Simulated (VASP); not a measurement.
All values below come from LDA (Ceperley-Alder, Perdew-Zunger), VASP's LDA PAW potentials (set 64) (plane waves; VASP 6.6.1).

Input for VASP

INCAR:
```
SYSTEM=HgSe
PREC=Accurate; ENCUT=300; LREAL=.FALSE.
LASPH=.TRUE.
EDIFF=1E-6; NELM=100; ALGO=Normal
LMAXMIX=6
ISMEAR=-1; SIGMA=0.02
ISIF=2
LWAVE=.FALSE.; LCHARG=.FALSE.
```

### POSCAR
```
HgSe
1
    0.0000000000     2.9910560000     2.9910560000
    2.9910560000     0.0000000000     2.9910560000
    2.9910560000     2.9910560000     0.0000000000
Hg Se
1 1
Direct
  0.0000000000   0.0000000000   0.0000000000
  0.2500000000   0.2500000000   0.2500000000
```

File KPOINTS:
```
Automatic mesh
0
Gamma
8 8 8
0 0 0
```

POTCAR, in this order: Hg Se (LDA.64 set). Program: vasp_std.

Unless said otherwise, spin-orbit coupling is left out, though it shifts the bands of the heavy elements here.

Problem. Predict the energy per atom (σ→0), pressure, band gap (on the k-mesh).

Solution. 
| Quantity | Value |
|---|---|
| energy per atom (σ→0) | -2.732 eV/atom |
| band gap (on the k-mesh) | none (metal, semimetal or under 0.01 eV) |
| pressure | 2.87 GPa |

File OSZICAR:
```
...
DAV:   7    -0.546843266704E+01    0.19735E-01   -0.13725E-01   784   0.319E+00    0.276E+00
DAV:   8    -0.546494385567E+01    0.34888E-02   -0.20463E-02   789   0.210E+00    0.230E-01
DAV:   9    -0.546464104784E+01    0.30281E-03   -0.18432E-03   834   0.694E-01    0.746E-02
DAV:  10    -0.546462372916E+01    0.17319E-04   -0.11004E-04   804   0.115E-01    0.291E-02
DAV:  11    -0.546462766656E+01   -0.39374E-05   -0.58660E-05   824   0.111E-01    0.227E-02
DAV:  12    -0.546462277147E+01    0.48951E-05   -0.17440E-05   819   0.680E-02    0.470E-03
DAV:  13    -0.546462281914E+01   -0.47668E-07   -0.93489E-07   422   0.714E-03
   1 F= -.54646228E+01 E0= -.54645478E+01  d E =-.149990E-03
```

The structure is a typed HgSe crystal (F-43m). The cell was not relaxed at this level. The run is one of a series of settings (GGA removed, POTCAR Hg Se (LDA.64 set) against the base run), some of them coarse on purpose.
